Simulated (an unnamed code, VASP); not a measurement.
# Cross-check of Si63O (O_Si (A centre)) between VASP and the unnamed code, part 3 of 3

Aim: how closely do two programs agree when they are given the same cell, functional and k mesh? Of the first pair: The structure shown is the start of the unnamed-code relaxation below; VASP solves that cell, so the two are compared at the walk's first step.

VASP 6.6.1 and the unnamed code.

So far. Step 3 (VASP: single point, PBE, start cell, pair 1): The run ends at a pressure of 5.96 GPa, with forces up to 11 eV/Å. Step 6 (VASP: single point, PBE, pair 2): The run ends at a pressure of -0.49 GPa, with forces up to 0.32 eV/Å.

### Step 8. VASP: single point, PBE, pair 3

Level of this step: PBE; plane waves and PAW (Si, O) (VASP).

With cell and atoms fixed, the geometry can't cause a difference; cores, projectors, grids and the points listed under the comparison can.

INCAR reads:

```
SYSTEM = Si63O
PREC = Accurate
ENCUT = 520
EDIFF = 1E-06
NELM = 120
ISMEAR = -1
SIGMA = 0.01
LREAL = Auto
ALGO = Normal
GGA = PE
NBANDS = 176
LORBIT = 11
LWAVE = .FALSE.
LCHARG = .FALSE.
ISIF = 2
ISYM = 0
LASPH = .TRUE.
GGA_COMPAT = .FALSE.
EFERMI = MIDGAP
KPAR = 4
```

POSCAR reads:

```
Si63O
1.0
   10.9395682521      0.0000000000      0.0000000000
    0.0000000000     10.9395682521      0.0000000000
    0.0000000000      0.0000000000     10.9395682521
Si O
63 1
Direct
    0.9984269768      0.0023154810      0.0004536074
    0.9969986882      0.2542734080      0.2502331519
    0.2457489174      0.9988365757      0.2477567417
    0.2482235566      0.2542718237      0.9990141173
    0.1225507481      0.1289682957      0.1245697406
    0.1238690981      0.3777846893      0.3750410062
    0.3707765674      0.1227229951      0.3727911886
    0.3730269886      0.3777872183      0.1258780376
    0.9984694879      0.0048781388      0.5004701064
    0.9998516770      0.2542734099      0.7506394339
    0.2489280929      0.0025771943      0.7499700485
    0.2495517720      0.2511868637      0.4972831447
    0.1246716211      0.1293860735      0.6258886809
    0.1288681805      0.3802248991      0.8699986670
    0.3730093977      0.1293538174      0.8742557120
    0.3924834570      0.3692757964      0.6064220635
    0.9984526566      0.5024665726      0.0004629062
    0.9964178005      0.7508262738      0.2512300985
    0.2494360238      0.5033289587      0.2514491235
    0.2492015942      0.7508402692      0.9984563859
    0.1237631356      0.6279897238      0.1257902169
    0.1205138295      0.8773999759      0.3752700949
    0.3709636040      0.6336123941      0.3729765560
    0.3732693762      0.8774169448      0.1225195403
    0.9984329574      0.5020655058      0.5004433336
    0.0004103532      0.7508124803      0.7496579054
    0.2619654484      0.4988133295      0.7369092976
    0.2481343527      0.7542258858      0.4986271316
    0.1268536795      0.6262250329      0.6237242557
    0.1237757752      0.8772707578      0.8750692841
    0.3751387177      0.6262172501      0.8720351682
    0.3736867468      0.8772417506      0.6251555525
    0.4984512958      0.0048755011      0.0004521340
    0.4952586405      0.2511629441      0.2515397000
    0.7479641224      0.0025743025      0.2509372306
    0.7486336254      0.2542766662      0.0018708207
    0.6238717272      0.1293698359      0.1266662520
    0.6044663093      0.3692319828      0.3944360583
    0.8722620094      0.1293403538      0.3750264590
    0.8680001684      0.3802339825      0.1308729398
    0.4984378945      0.0013973775      0.5004404195
    0.5015746602      0.2511435112      0.7493407527
    0.7511396140      0.9988288963      0.7531442583
    0.7473535616      0.2511262289      0.5035973932
    0.6261005941      0.1227159352      0.6281117565
    0.6238026231      0.3777610276      0.8750000030
    0.8743186341      0.1289687031      0.8763350827
    0.8729954382      0.3777664714      0.6258127343
    0.4984301038      0.5020636486      0.0004467670
    0.4966031128      0.7542334373      0.2501375617
    0.7349120017      0.4988094945      0.2639699514
    0.7476321569      0.7508015231      0.0024471702
    0.6217029134      0.6262155333      0.1288902608
    0.6231507216      0.8772336332      0.3756937823
    0.8700021271      0.6262072333      0.3771629249
    0.8730527146      0.8772632912      0.1257966314
    0.5002025303      0.7542644614      0.7507726844
    0.7475145714      0.5032480030      0.7495236403
    0.7487783658      0.7542776175      0.5022268774
    0.6261665266      0.6337869617      0.6281754153
    0.6236158697      0.8773981670      0.8783598027
    0.8731255871      0.6279818453      0.8751503849
    0.8763635942      0.8774171229      0.6256189105
    0.4985996489      0.4126924241      0.5005503862
```

KPOINTS reads:

```
Points of the shifted mesh
8
Reciprocal
 0.2500000000  0.2500000000  0.2500000000 1
 0.2500000000  0.2500000000  0.7500000000 1
 0.2500000000  0.7500000000  0.2500000000 1
 0.2500000000  0.7500000000  0.7500000000 1
 0.7500000000  0.2500000000  0.2500000000 1
 0.7500000000  0.2500000000  0.7500000000 1
 0.7500000000  0.7500000000  0.2500000000 1
 0.7500000000  0.7500000000  0.7500000000 1
```

Potentials, in the order of the species: Si and O (PBE family, release 64).

The run is started by

```console
> mpirun -np 8 vasp_std
```

Numbers of over 12 decimals in the logs are rounded to 6 here.

What it wrote:

```text
[banner, memory and clock lines left out]
running    8 mpi-ranks, on    1 nodes
[...]
[... a notice as in an earlier step ...]

 LDA part: xc-table for (Slater+PW92), standard interpolation
 POSCAR, INCAR and KPOINTS ok, starting setup
[...]
entering main loop
       N       E                     dE             d eps       ncg     rms          rms(c)
DAV:   1     0.694223447706E+03    0.69422E+03   -0.98394E+04  2816   0.121E+03
DAV:   2    -0.278442939660E+03   -0.97267E+03   -0.91538E+03  3384   0.181E+02
DAV:   3    -0.351988266560E+03   -0.73545E+02   -0.72369E+02  3528   0.445E+01
DAV:   4    -0.353847401033E+03   -0.18591E+01   -0.18472E+01  3464   0.853E+00
[...]
DAV:  19    -0.347032113463E+03    0.91354E-05   -0.26781E-05  4320   0.155E-02    0.453E-03
DAV:  20    -0.347032115132E+03   -0.16690E-05   -0.14568E-05  2960   0.640E-03    0.235E-03
DAV:  21    -0.347032115029E+03    0.10324E-06   -0.43243E-07  1648   0.139E-03
   1 F= -.34703212E+03 E0= -.34703211E+03  d E =-.664316E-07
```

Hardware: 8 MPI ranks of AMD EPYC 7R43 (Zen 3), shared host.

From OUTCAR (step 8):

```text
  Total       -7.8033870      1.2888696     -7.8110418      0.0048420     -0.0146141      4.0896675
  in kB       -9.5497759      1.5773171     -9.5591439      0.0059256     -0.0178847      5.0049303
  external PRESSURE =      -5.8438676 kB  Pullay stress =       0.0000000 kB

 POSITION                                       TOTAL-FORCE (eV/Angst)
 -----------------------------------------------------------------------------------
     10.92236      0.02533      0.00496        -0.000661     -0.003573     -0.001066
     10.90674      2.78164      2.73744         0.060131     -0.049034     -0.010077
      2.68839     10.92684      2.71035        -0.000985      0.105736     -0.001884
      2.71546      2.78162     10.92878        -0.012793     -0.047430      0.058007
      1.34065      1.41086      1.36274        -0.001033     -0.008167     -0.003143
      1.35507      4.13280      4.10279        -0.054883     -0.009351     -0.008706
      4.05614      1.34254      4.07817         0.008401     -0.020129      0.007324
      4.08075      4.13283      1.37705        -0.006438     -0.009989     -0.055023
     10.92283      0.05336      5.47493         0.000141      0.060263     -0.001435
     10.93795      2.78164      8.21167        -0.060040     -0.045786      0.013125
      2.72317      0.02819      8.20435        -0.008081      0.017608      0.006797
      2.72999      2.74788      5.44006        -0.066996     -0.113538     -0.011175
      1.36385      1.41543      6.84695        -0.023235     -0.036954     -0.029848
      1.40976      4.15950      9.51741        -0.002996     -0.018644      0.003982
[...]
-----------------------------------------------------------------------------------
    total drift:                               -0.018533     -0.001233      0.016115

  FREE ENERGIE OF THE ION-ELECTRON SYSTEM (eV)
  ---------------------------------------------------
  free  energy   TOTEN  =      -347.0321150286 eV

  energy  without entropy=     -347.0321149621  energy(sigma->0) =     -347.03211500

[... 2 parts as in an earlier step ...]
```

The run ends at a pressure of -0.58 GPa, with forces up to 0.26 eV/Å.

### Step 9. The unnamed code: single point, PBE, pair 3

The same cell, functional, mesh and smearing now go to the unnamed code.

The cell is taken from a series of runs on this material, whose earlier steps may have relaxed, scaled, displaced or heated it; both programs get it as it stands.

input.yaml reads:

```yaml
crystal:
  checkpoint: "../qm1_M1.relax_smeared.run"
  host: checkpoint
basis:
  ecutwfc: 420
  xc_grid: 2
hamiltonian:
  xc: pbe
kpoints:
  mp_grid: { grid: [2, 2, 2], shift: [0.5, 0.5, 0.5] }
scf:
  occupations: { method: fermi_dirac, width: 0.01 }
  max_iter: 80
output:
  forces: true
  eigenvalues: true
  charged_corrections: { defect_position: [0.5, 0.5, 0.5] }
checkpoint:
  read: "../qm1_M1.relax_smeared.run"
  write: "../qm1_M1.point_neutral.run"
  compress: false
  write_wavefunctions: false
  write_every: 100000
```

The run is started by

```console
> dft run input.yaml --threads 4 --pin off --max-ram 9420MiB --backend cpu --events-out ev --progress --plain --runs-dir out
```

What it wrote:

```text
Warning: checkpoint.read: spin treatment differs: saved collinear, current unpolarized; the saved charge density seeds this run and the saved magnetisation is not carried: this deck is unpolarised; the saved density holds an absolute magnetisation of 1.3e0 μB; saved orbitals and DFT+U occupations are not carried; the saved PAW projector densities are carried summed over spin
[...]
max |Σ_I F_I| component: 2.47e-5 eV/Å
--- Band table (eV) ---
  k-point 0: bands = [... 125 lower, 5.1792, 5.5386, 5.5403, 5.8134, 6.1235, 6.8234, 6.9179, 6.9852, ... 60 higher]
  k-point 1: bands = [... 125 lower, 5.1609, 5.5219, 5.5635, 5.6790, 6.4817, 6.8923, 6.9442, 6.9683, ... 60 higher]
  k-point 2: bands = [... 125 lower, 5.1790, 5.5387, 5.5406, 5.8137, 6.1232, 6.8234, 6.9179, 6.9856, ... 60 higher]
  k-point 3: bands = [... 125 lower, 5.1608, 5.5219, 5.5635, 5.6789, 6.4817, 6.8924, 6.9442, 6.9682, ... 60 higher]
[key lines of the parts left out:]
SCF converged after 7 iterations
Free energy (F): -40621.258233 eV
Fermi energy:    5.968434 eV
```

Run time: 74 s. Hardware: 4 threads of Arm Neoverse V2, shared host; peak memory 4.3 GiB.

### Step 10. Side by side

The two programs side by side:

| quantity | unnamed code | VASP | difference |
| --- | --- | --- | --- |
| gap on the k mesh (eV) | 0.309 | 0.308 | +0.001 |

Forces on 9 of the 64 atoms, those with the largest forces and the largest differences (eV/Å; atoms numbered as in POSCAR):

```
atom         unnamed x, y, z           VASP x, y, z
Si16   0.023, -0.059, -0.022  -0.001, -0.066, 0.004
Si23     0.135, 0.116, 0.135    0.131, 0.121, 0.131
Si27    0.024, 0.160, -0.024   0.022, 0.163, -0.024
Si38   -0.024, -0.059, 0.025  -0.001, -0.066, 0.002
Si50    0.145, -0.049, 0.000  0.146, -0.049, -0.002
Si51    -0.024, 0.159, 0.023   -0.024, 0.163, 0.024
Si59  -0.001, -0.049, -0.147  0.000, -0.048, -0.147
Si60   -0.138, 0.116, -0.138  -0.136, 0.120, -0.136
 O64   -0.001, 0.252, -0.001    0.000, 0.256, 0.000
```

The forces differ by 3.8 meV/Å r.m.s., which is 6.4 % of the r.m.s. force of 0.059 eV/Å (both taken over all components). A gap on the mesh is an upper bound, since the band edges may lie between its points.

### Step 11. What came out

```yaml
r_m_s_force_difference_single_point_pbe_start_cell_pair_1: 0.42 % of the r.m.s. force
r_m_s_force_difference_single_point_pbe_pair_2: 3.8 meV/Å
r_m_s_force_difference_single_point_pbe_pair_3: 3.8 meV/Å
```

What this shows: The r.m.s. force difference is 3.8 meV/Å (single point, PBE, pair 2), within the 12 meV/Å picked in this series as the mark of a large difference. 3 further pairs of this series are not shown here. How closely two codes agree says nothing of how well the functional describes the real material.

[Lines on the potential files, build, host, timing and source positions are cut from VASP's logs without a mark.]

[Logs are printed without paths, hosts, clocks, repeated set-up lines and the standing remarks that a program may print on its own settings, such as how far it seeks lower states.]

[Hosts, paths, dates, database ids (printed as entryN), source tags and the programs' standing remarks are cut or masked in the printed files.]

[VASP runs that did not converge can be left out without a line of their own.]
